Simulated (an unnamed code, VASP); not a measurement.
# Al11In7N18 (random alloy of the wurtzite AlN-InN line, x = 0.3889) in two plane-wave programs

Aim: how closely do two programs agree when they are given the same cell, functional and k mesh? Of the first pair: The structure shown is the start of the unnamed-code relaxation below; VASP solves that cell, so the two are compared at the walk's first step.

Calculated with the unnamed code; plane waves, with VASP 6.6.1 beside it; PBE.

### 1. Set-up

The cell holds 72 atoms: 22 Al, 36 N and 14 In. Cell: a = 9.896 Å, b = 9.896 Å, c = 10.617 Å, α = 90.0°, β = 90.0°, γ = 120.0°. It derives from AlN (wurtzite AlN-InN), repeated 3×3×2. Wurtzite AlN-InN: 72 atoms, 14 of 36 Al sites given to In at random, cell and internal coordinates interpolated linearly between the end members (Vegard's rule); (so at first; earlier steps may have moved the atoms), displaced by a Gaussian of 0.02 A. Lattice constants are starting values near those of PBE.

Structure file:

```
Al N In
1.0
     9.89625    0.00000    0.00000
    -4.94813    8.57040    0.00000
     0.00000    0.00000   10.61750
Al N In
22 36 14
Direct
  0.00257 0.99856 0.99901
  0.11375 0.22044 0.25060
  0.11188 0.22358 0.74793
  0.00102 0.33173 0.99977
  0.99802 0.33388 0.50313
  0.11137 0.89026 0.25158
  0.99994 0.66960 0.50097
  0.11517 0.89244 0.75412
  0.33468 0.00204 0.00059
  0.44581 0.22400 0.24958
  0.33269 0.33344 0.99883
  0.44595 0.55694 0.24794
  0.44362 0.55249 0.74993
  0.33238 0.66486 0.00240
  0.66625 0.99972 0.50003
  0.77760 0.55503 0.25251
  0.66446 0.33407 0.50095
  0.77920 0.55612 0.75053
  0.67181 0.66926 0.00124
  0.78064 0.89134 0.24924
  0.66192 0.66256 0.49689
  0.77555 0.88576 0.75210
  0.10995 0.22424 0.05541
  0.00120 0.00341 0.30587
  0.10869 0.22182 0.55810
  0.00337 0.00210 0.81070
  0.10891 0.55493 0.06075
  0.99751 0.33177 0.30973
  0.11239 0.55511 0.55808
  0.99894 0.33378 0.81371
  0.10908 0.88622 0.05909
  0.00221 0.66733 0.31142
  0.11108 0.89003 0.55961
  0.99548 0.66329 0.80880
  0.44000 0.22151 0.06131
  0.33316 0.00044 0.31052
  0.44535 0.22251 0.56188
  0.33254 0.00099 0.80990
  0.44533 0.55451 0.06206
  0.33454 0.33506 0.30795
  0.44607 0.55754 0.55813
  0.33138 0.33595 0.81052
  0.44624 0.88454 0.06208
  0.33487 0.66623 0.30861
  0.44379 0.89010 0.55759
  0.33414 0.66869 0.81116
  0.77930 0.22276 0.06104
  0.67160 0.00103 0.30956
  0.77491 0.22102 0.55787
  0.66746 0.00230 0.81015
  0.78254 0.56146 0.05928
  0.66688 0.33492 0.30915
  0.78026 0.55529 0.55859
  0.66787 0.33604 0.81045
  0.77519 0.89029 0.06054
  0.66768 0.66535 0.31343
  0.77467 0.88628 0.56343
  0.66404 0.66378 0.81140
  0.99890 0.99910 0.50214
  0.10925 0.55463 0.24871
  0.11158 0.55951 0.75010
  0.00096 0.66811 0.00057
  0.33387 0.00028 0.49874
  0.44708 0.22265 0.74929
  0.33283 0.33342 0.49741
  0.44813 0.88968 0.24774
  0.33149 0.66795 0.50149
  0.44612 0.88900 0.74965
  0.66790 0.00032 0.00015
  0.77431 0.21654 0.25196
  0.77793 0.22153 0.75093
  0.66888 0.32891 0.99878
```

### 2. The unnamed code: relaxation, PBE

The unnamed code runs on its default PAW (the set named soft_2) files.

The two programs are compared at the cell with which this relaxation starts, whose forces are those of its first step.

input.yaml reads:

```yaml
crystal:
  lattice:
    - [9.89625, 0.0, 0.0]
    - [-4.94813, 8.5704, 0.0]
    - [0.0, 0.0, 10.6175]
  atoms:
    - { symbol: Al, position: [0.00257, 0.99857, 0.99901] }
    - { symbol: "N", position: [0.10995, 0.22424, 0.05541] }
    - { symbol: Al, position: [0.11375, 0.22045, 0.2506] }
    - { symbol: "N", position: [0.0012, 0.00341, 0.30587] }
    - { symbol: In, position: [0.9989, 0.9991, 0.50214] }
    - { symbol: "N", position: [0.10869, 0.22182, 0.5581] }
    - { symbol: Al, position: [0.11188, 0.22358, 0.74793] }
    - { symbol: "N", position: [0.00337, 0.0021, 0.8107] }
    - { symbol: Al, position: [0.00102, 0.33174, 0.99977] }
    - { symbol: "N", position: [0.10891, 0.55493, 0.06075] }
    - { symbol: In, position: [0.10925, 0.55463, 0.24871] }
    - { symbol: "N", position: [0.99751, 0.33177, 0.30973] }
    - { symbol: Al, position: [0.99802, 0.33388, 0.50313] }
    - { symbol: "N", position: [0.11239, 0.55511, 0.55808] }
    - { symbol: In, position: [0.11158, 0.55951, 0.7501] }
    - { symbol: "N", position: [0.99894, 0.33378, 0.81371] }
    - { symbol: In, position: [0.00096, 0.66811, 0.00057] }
    - { symbol: "N", position: [0.10907, 0.88622, 0.05909] }
    - { symbol: Al, position: [0.11137, 0.89026, 0.25158] }
    - { symbol: "N", position: [0.00221, 0.66733, 0.31142] }
    - { symbol: Al, position: [0.99994, 0.66959, 0.50097] }
    - { symbol: "N", position: [0.11108, 0.89003, 0.55961] }
    - { symbol: Al, position: [0.11517, 0.89244, 0.75412] }
    - { symbol: "N", position: [0.99549, 0.6633, 0.8088] }
    - { symbol: Al, position: [0.33468, 0.00204, 0.00059] }
    - { symbol: "N", position: [0.44, 0.22151, 0.06131] }
    - { symbol: Al, position: [0.4458, 0.224, 0.24958] }
    - { symbol: "N", position: [0.33315, 0.00044, 0.31052] }
    - { symbol: In, position: [0.33387, 0.00028, 0.49874] }
    - { symbol: "N", position: [0.44535, 0.22251, 0.56188] }
    - { symbol: In, position: [0.44708, 0.22265, 0.74929] }
    - { symbol: "N", position: [0.33254, 0.00099, 0.8099] }
    - { symbol: Al, position: [0.33269, 0.33344, 0.99883] }
    - { symbol: "N", position: [0.44533, 0.55451, 0.06206] }
    - { symbol: Al, position: [0.44595, 0.55694, 0.24794] }
    - { symbol: "N", position: [0.33454, 0.33506, 0.30795] }
    - { symbol: In, position: [0.33283, 0.33341, 0.49741] }
    - { symbol: "N", position: [0.44607, 0.55753, 0.55813] }
    - { symbol: Al, position: [0.44362, 0.55249, 0.74993] }
    - { symbol: "N", position: [0.33138, 0.33595, 0.81052] }
    - { symbol: Al, position: [0.33238, 0.66486, 0.0024] }
    - { symbol: "N", position: [0.44625, 0.88455, 0.06208] }
    - { symbol: In, position: [0.44813, 0.88968, 0.24774] }
    - { symbol: "N", position: [0.33487, 0.66624, 0.30861] }
    - { symbol: In, position: [0.33149, 0.66795, 0.50149] }
    - { symbol: "N", position: [0.44379, 0.8901, 0.55759] }
    - { symbol: In, position: [0.44612, 0.889, 0.74965] }
    - { symbol: "N", position: [0.33414, 0.66869, 0.81116] }
    - { symbol: In, position: [0.6679, 0.00032, 0.00015] }
    - { symbol: "N", position: [0.7793, 0.22276, 0.06104] }
    - { symbol: In, position: [0.77431, 0.21654, 0.25196] }
    - { symbol: "N", position: [0.6716, 0.00103, 0.30956] }
    - { symbol: Al, position: [0.66625, 0.99972, 0.50003] }
    - { symbol: "N", position: [0.77491, 0.22102, 0.55787] }
    - { symbol: In, position: [0.77793, 0.22153, 0.75093] }
    - { symbol: "N", position: [0.66746, 0.0023, 0.81015] }
    - { symbol: In, position: [0.66888, 0.32891, 0.99878] }
    - { symbol: "N", position: [0.78255, 0.56146, 0.05928] }
    - { symbol: Al, position: [0.7776, 0.55503, 0.25251] }
    - { symbol: "N", position: [0.66688, 0.33492, 0.30915] }
    - { symbol: Al, position: [0.66446, 0.33407, 0.50095] }
    - { symbol: "N", position: [0.78026, 0.5553, 0.55859] }
    - { symbol: Al, position: [0.7792, 0.55612, 0.75053] }
    - { symbol: "N", position: [0.66787, 0.33604, 0.81045] }
    - { symbol: Al, position: [0.67181, 0.66926, 0.00124] }
    - { symbol: "N", position: [0.77519, 0.89029, 0.06054] }
    - { symbol: Al, position: [0.78064, 0.89133, 0.24924] }
    - { symbol: "N", position: [0.66768, 0.66535, 0.31343] }
    - { symbol: Al, position: [0.66192, 0.66256, 0.49689] }
    - { symbol: "N", position: [0.77467, 0.88628, 0.56343] }
    - { symbol: Al, position: [0.77555, 0.88576, 0.7521] }
    - { symbol: "N", position: [0.66404, 0.66378, 0.8114] }
kpoints:
  mp_grid: { grid: [2, 2, 2] }
hamiltonian:
  xc: pbe
scf:
  occupations: { method: fermi_dirac, width: 0.1 }
output:
  forces: true
relax:
  f_tol: 0.04
  max_steps: 150
  cell: {}
```

On the command line:

```
dft run input.yaml --threads 4 --pin off --max-ram 8192MiB --backend cpu --events-out ev --progress --plain --runs-dir out
```

Numbers of over 12 decimals in the logs are rounded to 6 here.

Output:

```text
Engine: dft, x86_64-unknown-linux-gnu
Pseudopotentials: kind: paw
Pseudopotential: Al, paw, valence charge 3, recommended cutoff 420 eV (normal), Al.paw
Pseudopotential: N, paw, valence charge 5, recommended cutoff 420 eV (normal), N.paw
Pseudopotential: In, paw, valence charge 13, recommended cutoff 420 eV (normal), In.paw
Functional definition: PBE
  parameter kappa = 0.804
  parameter beta = 0.066725
  exchange = pbe_x(kappa = kappa, mu = beta*pi^2/3)
  correlation = pbe_c(beta = beta)
Crystal: 72 atoms, lattice volume = 900.521 Å³
Basis set: ecut = 420 eV, 17675 PW (Γ), exchange–correlation on 144×144×144 points (8 copies of the dense FFT grid, shifted against one another)
Bands: 286, of which v1, the nominal top of the filled ones, is band 214 counted from 1 (213 counted from 0)
Symmetry: 1 space group operations
Space group: P1 (ITA 1), of the structure as read, at distance tolerance 9.7e-5 Å
k-points: 8
Non-local potential: Al, projectors of the file, l = 0: 2, l = 1: 2, l = 2: 1
Non-local potential: N, projectors of the file, l = 0: 2, l = 1: 2, l = 2: 1
Non-local potential: In, projectors of the file, l = 0: 2, l = 1: 2, l = 2: 2, l = 3: 2
PAW form: soft (Blöchl's): semilocal exchange-correlation on the pseudo side does not see the compensation charge
PAW one-centre angular grid: Al, 110 points (default); XC on 64 Gauss nodes
PAW one-centre angular grid: N, 110 points (default); XC on 64 Gauss nodes
PAW one-centre angular grid: In, 590 points (default); XC on 64 Gauss nodes
Initial density: superposition of atomic densities (neutral atoms: chi_scale 0, normalization atom), corrected by the library's trained network
Initial wavefunctions: pseudopotential atomic-orbital guess
Functional: x = pbe(κ = 0.804, μ = 0.219515), c = pbe(β = 0.066725)
SCF iter   1: F=—  HF=-104057.282546 eV  |F-HF|=—  |Δ(HF+E_count)|=         —  Δρ=1.82e-3  dr2=3.83e-2  ethr=1.77e-3  ⟨swp⟩=6.1  Hψ=9418  notcnv=0  defer=178
preconditioner: auto → Resta (q_TF=auto, 2.410 Å⁻¹)  ε∞=4.2  [insulator: Δε(μ)=1.653 eV  Ē_g=14.250 eV  σ=0.100 eV  W_gap=1.00  n_scr=212 (ndim 8)  ℏωp=25.6 eV  f_vac=0.000  D(μ)=0.00/eV (n_scr^D=0)  ε∞_Penn≈4.2]
SCF iter   2: F=—  HF=-104057.291436 eV  |F-HF|=—  |Δ(HF+E_count)|=   8.89e-3  Δρ=8.36e-4  dr2=5.59e-3  ethr=8.96e-6  ⟨swp⟩=2.0  Hψ=4344  notcnv=0  defer=211
SCF iter   3: F=—  HF=-104057.292089 eV  |F-HF|=—  |Δ(HF+E_count)|=   6.53e-4  Δρ=3.40e-4  dr2=1.28e-3  ethr=1.31e-6  ⟨swp⟩=2.0  Hψ=2629  notcnv=0  defer=211
SCF iter   4: F=—  HF=-104057.292197 eV  |F-HF|=—  |Δ(HF+E_count)|=   1.08e-4  Δρ=1.04e-4  dr2=9.96e-5  ethr=2.98e-7  ⟨swp⟩=2.0  Hψ=2643  notcnv=0  defer=211
SCF iter   5: F=—  HF=-104057.289143 eV  |F-HF|=—  |Δ(HF+E_count)|=   3.05e-3  Δρ=4.31e-5  dr2=1.53e-5  ethr=2.33e-8  ⟨swp⟩=2.1  Hψ=3484  notcnv=0  defer=211
SCF iter   6: F=—  HF=-104057.289145 eV  |F-HF|=—  |Δ(HF+E_count)|=   1.82e-6  Δρ=1.16e-5  dr2=1.14e-6  ethr=3.58e-9  ⟨swp⟩=2.0  Hψ=3242  notcnv=0  defer=211
SCF iter   7: F=—  HF=-104057.289145 eV  |F-HF|=—  |Δ(HF+E_count)|=   4.10e-7  Δρ=5.71e-6  dr2=2.99e-7  ethr=2.67e-10  ⟨swp⟩=2.0  Hψ=3480  notcnv=0  defer=211
SCF iter   8: F=-104057.289145 eV  HF=-104057.289145 eV  |F-HF|=7.57e-10  |Δ(HF+E_count)|=   3.26e-8  Δρ=1.75e-6  dr2=2.84e-8  ethr=2.34e-11  ⟨swp⟩=4.0  Hψ=6428  notcnv=0
SCF 1 converged in 8 iterations: F = -104057.289145 eV  dr2 = 2.84e-8
  greatest PAW one-centre occupation: 0.985 electrons in one spin orbital (limit 2), on the In atom at site 50 (counted from 0), in its partial waves of l = 2
relax step   1: F+E_penalty+E_count = -104057.28914543 eV  Δ(F+E_penalty+E_count) = +0.000e0 eV  max|allowed force component| = 4.548e0 eV/Å  Δτ_max = 0.0000 Å  P = +6.505 GPa  Ω = 900.521 Å³  (8 SCF iters, dr2 threshold 1.00e-7 eV, accepted)
Crystal: 72 atoms, lattice volume = 923.895 Å³
Basis set: ecut = 420 eV, 18049 PW (Γ), exchange–correlation on 144×144×144 points (8 copies of the dense FFT grid, shifted against one another)
Initial density: handed on by an earlier stage of this run
Initial wavefunctions: those handed on with the density
iter 1 solved again at ethr=8.51e-4 eV; its pass at ethr=3.10e-3 eV (dr2=3.64e0 eV) is discarded
SCF iter   1: F=—  HF=-104070.322776 eV  |F-HF|=—  |Δ(HF+E_count)|=         —  Δρ=1.71e-2  dr2=3.65e0  ethr=8.51e-4  ⟨swp⟩=5.1  Hψ=12668  notcnv=0
preconditioner: auto → Resta (q_TF=auto, 2.400 Å⁻¹)  ε∞=4.2  [insulator: Δε(μ)=1.500 eV  Ē_g=14.023 eV  σ=0.100 eV  W_gap=1.00  n_scr=212 (ndim 8)  ℏωp=25.3 eV  f_vac=0.000  D(μ)=0.01/eV (n_scr^D=0)  ε∞_Penn≈4.2]
SCF iter   2: F=—  HF=-104069.509565 eV  |F-HF|=—  |Δ(HF+E_count)|=   8.13e-1  Δρ=7.65e-3  dr2=7.67e-1  ethr=8.51e-4  ⟨swp⟩=3.6  Hψ=3609  notcnv=0  defer=63
SCF iter   3: F=—  HF=-104069.325219 eV  |F-HF|=—  |Δ(HF+E_count)|=   1.84e-1  Δρ=1.31e-3  dr2=1.59e-2  ethr=1.79e-4  ⟨swp⟩=2.0  Hψ=3524  notcnv=0  defer=156
[...]
atom  32  N      0.00230072    -0.00056193    -0.00074579
  atom  33  Al     0.00216087     0.00221362    -0.00046853
  atom  34  N     -0.00392026    -0.00096349     0.00042281
  atom  35  Al     0.00069510     0.00007134    -0.00173419
  atom  36  N     -0.00106894    -0.00231567     0.00125821
  atom  37  In     0.00027230    -0.00116101    -0.00056548
  atom  38  N     -0.00100703    -0.00009211     0.00223656
  atom  39  Al     0.00115437     0.00048233    -0.00387199
  atom  40  N     -0.00059131    -0.00090623    -0.00054091
  atom  41  Al     0.00249486    -0.00189852    -0.00159040
  atom  42  N     -0.00174255     0.00410885    -0.00169882
  atom  43  In     0.00426769    -0.00164272     0.00449425
  atom  44  N     -0.00078553     0.00133119    -0.00105055
  atom  45  In    -0.00188826     0.00061178    -0.00128502
  atom  46  N      0.00024305     0.00190832    -0.00075515
  atom  47  In     0.00047321    -0.00153318     0.00334349
  atom  48  N     -0.00047359    -0.00014740     0.00128673
  atom  49  In     0.00055962    -0.00258764    -0.00139384
  atom  50  N     -0.00023018    -0.00036858    -0.00072294
  atom  51  In    -0.00382088     0.00130656     0.00065996
  atom  52  N     -0.00144064     0.00085484    -0.00097564
  atom  53  Al     0.00107188    -0.00366584    -0.00113777
  atom  54  N     -0.00167841    -0.00126030     0.00112815
  atom  55  In     0.00049220    -0.00059341    -0.00133627
[...]
atom  65  Al    -0.00004553    -0.00046351    -0.00080239
  atom  66  N      0.00008443     0.00242337     0.00307198
  atom  67  Al     0.00004781    -0.00245388    -0.00069593
  atom  68  N     -0.00134311     0.00051407     0.00003048
  atom  69  Al     0.00127329     0.00352404    -0.00060435
  atom  70  N     -0.00272295     0.00455179    -0.00110958
  atom  71  Al     0.00090817    -0.00098808     0.00108441
  atom  72  N      0.00021276     0.00039946     0.00172048
  max |Σ_I F_I| component: 8.06e-5 eV/Å
--- Stress (GPa, compression-positive) ---
        0.027548      -0.008475      -0.007936
       -0.008475       0.015420       0.002801
       -0.007927       0.002799       0.032461
  P = ⅓ Tr σ = 0.0251 GPa (0.251 kbar)
--- Relaxed structure (5 steps of the walk, 5 accepted, 1 SCFs on fresh bases) ---
  F+E_penalty+E_count = -104071.52301823 eV   max|allowed force component| = 5.019e-3 eV/Å   (the final SCF, on the basis selected at the relaxed cell)
  cell:  # Å, volume = 902.4877 Å³
    - [9.918893, -0.018877, -0.019363]
    - [-4.975799, 8.563207, 0.014336]
    - [-0.020774, 0.00576618, 10.637119]
  atoms:
    - { symbol: Al, position: [0.00198571, 1.001630, 1.001373] }
    - { symbol: N, position: [0.110711, 0.219939, 0.059342] }
    - { symbol: Al, position: [0.114782, 0.218731, 0.241095] }
    - { symbol: N, position: [0.001608, 0.00201175, 0.295119] }
    - { symbol: In, position: [0.995643, 1.001028, 0.500014] }
    - { symbol: N, position: [0.102979, 0.234912, 0.579541] }
    - { symbol: Al, position: [0.110563, 0.221110, 0.760637] }
    - { symbol: N, position: [-0.00173672, -0.000888268, 0.813332] }
    - { symbol: Al, position: [0.00921992, 0.330364, 0.999735] }
    - { symbol: N, position: [0.121339, 0.545171, 0.046757] }
    - { symbol: In, position: [0.108395, 0.553013, 0.250923] }
    - { symbol: N, position: [1.020043, 0.320260, 0.322372] }
    - { symbol: Al, position: [0.999285, 0.331012, 0.498069] }
    - { symbol: N, position: [0.087717, 0.545496, 0.544610] }
    - { symbol: In, position: [0.107835, 0.553200, 0.750871] }
    - { symbol: N, position: [1.007688, 0.321086, 0.823190] }
    - { symbol: In, position: [-0.00251111, 0.669358, 0.00131296] }
    - { symbol: N, position: [0.115962, 0.907210, 0.065238] }
    - { symbol: Al, position: [0.106362, 0.894744, 0.244301] }
    - { symbol: N, position: [-0.00953158, 0.681130, 0.314822] }
    - { symbol: Al, position: [0.990694, 0.665177, 0.499916] }
    - { symbol: N, position: [0.099679, 0.869949, 0.573436] }
    - { symbol: Al, position: [0.100681, 0.888232, 0.753396] }
    - { symbol: N, position: [0.985269, 0.675303, 0.799431] }
    - { symbol: Al, position: [0.322168, -0.000563365, 0.00234915] }
    - { symbol: N, position: [0.424749, 0.214061, 0.060433] }
    - { symbol: Al, position: [0.439610, 0.226530, 0.242349] }
    - { symbol: N, position: [0.321691, 0.011318, 0.293231] }
    - { symbol: In, position: [0.330137, -0.000386195, 0.494673] }
    - { symbol: N, position: [0.465169, 0.234641, 0.554102] }
    - { symbol: In, position: [0.438935, 0.226650, 0.753808] }
    - { symbol: N, position: [0.306921, -0.011093, 0.821864] }
    - { symbol: Al, position: [0.328637, 0.334914, 1.004525] }
    - { symbol: N, position: [0.450012, 0.558086, 0.058667] }
    - { symbol: Al, position: [0.452974, 0.554386, 0.241501] }
    - { symbol: N, position: [0.333996, 0.335083, 0.287745] }
    - { symbol: In, position: [0.333748, 0.339443, 0.493549] }
    - { symbol: N, position: [0.468629, 0.563245, 0.580875] }
    - { symbol: Al, position: [0.451643, 0.555393, 0.760713] }
    - { symbol: N, position: [0.322699, 0.343794, 0.822881] }
    - { symbol: Al, position: [0.335658, 0.659968, -0.00187515] }
    - { symbol: N, position: [0.421996, 0.878699, 0.042380] }
    - { symbol: In, position: [0.445864, 0.889521, 0.245670] }
    - { symbol: N, position: [0.347001, 0.652843, 0.301796] }
    - { symbol: In, position: [0.337092, 0.661009, 0.502129] }
    - { symbol: N, position: [0.465459, 0.900888, 0.552236] }
    - { symbol: In, position: [0.441973, 0.887381, 0.754604] }
    - { symbol: N, position: [0.343451, 0.653693, 0.819642] }
    - { symbol: In, position: [0.672484, -0.0035566, 0.00171209] }
[...]
- { symbol: In, position: [0.782247, 0.223933, 0.261989] }
[...]
- { symbol: Al, position: [0.672848, 0.996391, 0.497800] }
[...]
- { symbol: In, position: [0.783536, 0.224368, 0.738597] }
[...]
- { symbol: In, position: [0.667012, 0.339015, 1.003807] }
    - { symbol: N, position: [0.767027, 0.568331, 0.080013] }
    - { symbol: Al, position: [0.771704, 0.563175, 0.258531] }
    - { symbol: N, position: [0.654301, 0.344846, 0.311326] }
    - { symbol: Al, position: [0.670919, 0.341231, 0.493849] }
    - { symbol: N, position: [0.776475, 0.557723, 0.556602] }
    - { symbol: Al, position: [0.775737, 0.564516, 0.742190] }
    - { symbol: N, position: [0.681257, 0.357683, 0.802307] }
    - { symbol: Al, position: [0.667668, 0.667415, 0.00195532] }
    - { symbol: N, position: [0.789747, 0.876722, 0.067720] }
    - { symbol: Al, position: [0.782350, 0.880911, 0.249849] }
    - { symbol: N, position: [0.664305, 0.666791, 0.316929] }
    - { symbol: Al, position: [0.667928, 0.667055, 0.502678] }
    - { symbol: N, position: [0.760555, 0.876654, 0.568574] }
    - { symbol: Al, position: [0.779803, 0.881514, 0.751048] }
    - { symbol: N, position: [0.670072, 0.666457, 0.816503] }
```

It took 2.2 min on 4 threads of AMD EPYC 9R14 (Zen 4), shared host; peak memory 5.6 GiB.

The column dr2 measures how far the density is from self-consistency, as an energy; F and HF (Harris–Foulkes) agree once it is small.

(Continued in part 2 of 2.)

[Lines on the potential files, build, host, timing and source positions are cut from VASP's logs without a mark.]

[Logs are printed without paths, hosts, clocks, repeated set-up lines and the standing remarks that a program may print on its own settings, such as how far it seeks lower states.]

[Hosts, paths, dates, database ids (printed as entryN), source tags and the programs' standing remarks are cut or masked in the printed files.]

[VASP runs that did not converge can be left out without a line of their own.]
